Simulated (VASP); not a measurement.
Level of theory: PBEsol GGA, VASP's PBE PAW potentials (set 64) (plane waves; VASP 6.6.1).

VASP ran on this input.

### POSCAR
```
Hg3ZnSe4
1
    0.0000000000     3.0038126710     3.0038126710
    3.0038126710     0.0000000000     3.0038126710
   12.0636243873    12.0636243873    -0.0483737032
Zn Se Hg
1 4 3
Direct
  0.9977919752   0.9977919752   0.0016560186
  0.2684600990   0.2684600990   0.0486549257
  0.2538410983   0.2538410983   0.3096191762
  0.2418025253   0.2418025253   0.5686481061
  0.2308511810   0.2308511810   0.8268616143
  0.0152896240   0.0152896240   0.2385327820
  0.0018846075   0.0018846075   0.4985865444
  0.9900788896   0.9900788896   0.7574408328
```

**KPOINTS**
```
k-points along high-symmetry lines
12
Line-mode
Reciprocal
  0.000000   0.000000   0.000000 ! GAMMA
  0.000000   0.000000  -0.500000 ! T

  0.000000   0.000000  -0.500000 ! T
 -0.328125   0.328125  -0.500000 ! H_2

 -0.343750   0.328125  -0.187500 ! H_0
  0.000000   0.500000   0.500000 ! L

  0.000000   0.500000   0.500000 ! L
  0.000000   0.000000   0.000000 ! GAMMA

  0.000000   0.000000   0.000000 ! GAMMA
 -0.335938   0.335938   0.000000 ! S_0

 -0.335938   0.328125  -0.343750 ! S_2
 -0.500000   0.000000  -1.000000 ! F

 -0.500000   0.000000  -1.000000 ! F
  0.000000   0.000000   0.000000 ! GAMMA
```

### INCAR
```
SYSTEM=Hg3ZnSe4
PREC=Accurate; ENCUT=400; LREAL=.FALSE.
LASPH=.TRUE.; ICHARG=11
EDIFF=1E-7; NELM=100; ALGO=Normal
LMAXMIX=6
ISMEAR=0; SIGMA=0.05
GGA=PS
LWAVE=.FALSE.; LCHARG=.FALSE.; LORBIT=11
```

POTCAR, in this order: Zn Se Hg (PBE.64 set). Program: vasp_std. Read from the step before: CHGCAR.

Output

### OUTCAR
```
 ion  position               nearest neighbor table
   1  0.998  0.998  0.002-   5 2.44   2 2.54   2 2.54   2 2.54
   2  0.268  0.268  0.049-   1 2.54   1 2.54   1 2.54   6 2.65
   3  0.254  0.254  0.310-   7 2.64   6 2.65   6 2.65   6 2.65
   4  0.242  0.242  0.569-   8 2.64   7 2.64   7 2.64   7 2.64
   5  0.231  0.231  0.827-   1 2.44   8 2.64   8 2.64   8 2.64
   6  0.015  0.015  0.239-   3 2.65   3 2.65   3 2.65   2 2.65
   7  0.002  0.002  0.499-   3 2.64   4 2.64   4 2.64   4 2.64
   8  0.990  0.990  0.757-   4 2.64   5 2.64   5 2.64   5 2.64
  LATTYP: Found a trigonal (rhomboedric) cell.
 ALAT       =    14.1716442626
 COS(alpha) =     0.9550732290
 Subroutine PRICEL returns:
 Original cell was already a primitive cell.
 Subroutine GETGRP returns: Found  6 space group operations
The static configuration has the point symmetry C_3v.
The dynamic configuration has the point symmetry C_3v.
 Subroutine INISYM returns: Found  6 space group operations
   k-points           NKPTS =     84   k-points in BZ     NKDIM =     84   number of bands    NBANDS=     43
   number of dos      NEDOS =    301   number of ions     NIONS =      8
   total plane-waves  NPLWV =  87808
   dimension x,y,z NGX =    28 NGY =   28 NGZ =  112
   dimension x,y,z NGXF=    56 NGYF=   56 NGZF=  224
   ions per type =               1   4   3
   PREC   = accura    normal or accurate (medium, high low for compatibility)
...
```

File OSZICAR:
```
       N       E                     dE             d eps       ncg     rms          rms(c)
DAV:   1     0.504580435793E+03    0.50458E+03   -0.28971E+04  7224   0.131E+03
DAV:   2     0.258541294986E+02   -0.47873E+03   -0.46618E+03  7763   0.345E+02
DAV:   3    -0.158964060817E+02   -0.41751E+02   -0.41153E+02  8554   0.104E+02
DAV:   4    -0.168786858186E+02   -0.98228E+00   -0.97154E+00  8033   0.156E+01
DAV:   5    -0.168916820624E+02   -0.12996E-01   -0.12980E-01  8440   0.154E+00
DAV:   6    -0.168919005030E+02   -0.21844E-03   -0.21838E-03  8073   0.190E-01
DAV:   7    -0.168919073810E+02   -0.68780E-05   -0.68767E-05  8547   0.258E-02
DAV:   8    -0.168919075921E+02   -0.21113E-06   -0.21122E-06  6702   0.379E-03
DAV:   9    -0.168919076028E+02   -0.10630E-07   -0.10579E-07  5609   0.773E-04
   1 F= -.16891908E+02 E0= -.16888250E+02  d E =-.731584E-02
```

### OUTCAR
```
 val. band max:        1.5316518113   @ k =   0.0000   0.0000   0.0000

 cond. band min:       1.5650880321   @ k =   0.0000   0.0000  -0.1818



 k-point     1 :       0.0000    0.0000    0.0000
  band No.  band energies     occupation
      1     -11.9048      2.00000
      2     -11.6672      2.00000
      3     -11.5959      2.00000
      4     -11.3268      2.00000
      5      -5.5692      2.00000
      6      -5.5143      2.00000
      7      -5.5143      2.00000
      8      -5.4482      2.00000
      9      -5.4330      2.00000
     10      -5.4330      2.00000
     11      -5.4062      2.00000
     12      -5.4062      2.00000
     13      -5.3759      2.00000
     14      -5.3532      2.00000
     15      -5.3532      2.00000
     16      -5.1190      2.00000
     17      -5.1190      2.00000
     18      -4.8268      2.00000
     19      -4.8268      2.00000
     20      -4.8133      2.00000
     21      -4.8133      2.00000
     22      -4.7942      2.00000
     23      -4.7941      2.00000
     24      -4.6712      2.00000
     25      -4.0428      2.00000
     26      -2.0696      2.00000
     27      -1.6454      2.00000
     28       0.1318      2.00000
     29       0.1318      2.00000
     30       0.8348      2.00000
     31       0.8799      2.00000
     32       0.8799      2.00000
     33       1.1062      2.00000
     34       1.1063      2.00000
     35       1.3075      2.00000
     36       1.5316      1.19026
     37       1.5317      1.18947
     38       2.7003      0.00000
     39       2.8619      0.00000
     40       3.0009      0.00000
     41       6.5513      0.00000
     42       6.7017      0.00000
     43       6.7117      0.00000

 k-point     2 :       0.0000    0.0000   -0.0455
  band No.  band energies     occupation
      1     -11.9043      2.00000
      2     -11.6715      2.00000
      3     -11.5916      2.00000
      4     -11.3274      2.00000
      5      -5.5694      2.00000
      6      -5.5141      2.00000
...
```

The density is held fixed in this step, so its total energy and stress have no physical meaning. The printed band edges don't mark a gap: the 72 electrons would fill 36 bands, but bands 36 and 37 touch at Γ and are both partly filled, so at this level the crystal has no gap. Unless said otherwise, spin-orbit coupling is left out, though it shifts the bands of the heavy elements here.

The structure was generated: Hg3ZnSe4 was put into an ordered model structure (R3m), which need not be its known phase. It was relaxed first.
